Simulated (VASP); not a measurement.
These are r2SCAN meta-GGA, VASP's PBE PAW potentials (set 64) (plane waves; VASP) values and carry that method's errors.

VASP ran on this input.

INCAR:
```
SYSTEM=GaSb
PREC=Accurate; ENCUT=480; LREAL=.FALSE.
LASPH=.TRUE.
EDIFF=1E-7; NELM=100; ALGO=Normal
LMAXMIX=4; LMIXTAU=.TRUE.
ISMEAR=0; SIGMA=0.05
METAGGA=R2SCAN
ISIF=2
LWAVE=.FALSE.; LCHARG=.FALSE.
```

### KPOINTS
```
Automatic mesh
0
Gamma
8 8 8
0 0 0
```

### POSCAR
```
GaSb
1
   -0.0000000000     3.0635876920     3.0635876920
    3.0635876920     0.0000000000     3.0635876920
    3.0635876920     3.0635876920    -0.0000000000
Ga Sb
1 1
Direct
  0.0000000000   0.0000000000   0.0000000000
  0.2500000000   0.2500000000   0.2500000000
```

POTCAR, in this order: Ga_d Sb (PBE.64 set). Program: vasp_std.

Task: What will the output report for the number of irreducible k-points (NKPTS), number of bands (NBANDS), largest plane-wave count, number of space-group operations, FFT grid (NGX, NGY, NGZ)?

Result: 
```yaml
number of irreducible k-points (NKPTS): 29
number of bands (NBANDS): 13
largest_plane_wave_count: 1387
number_of_space_group_operations: 24
FFT grid (NGX, NGY, NGZ): 32 × 32 × 32
```

The compound is GaSb in the zinc blende structure. It was relaxed first.
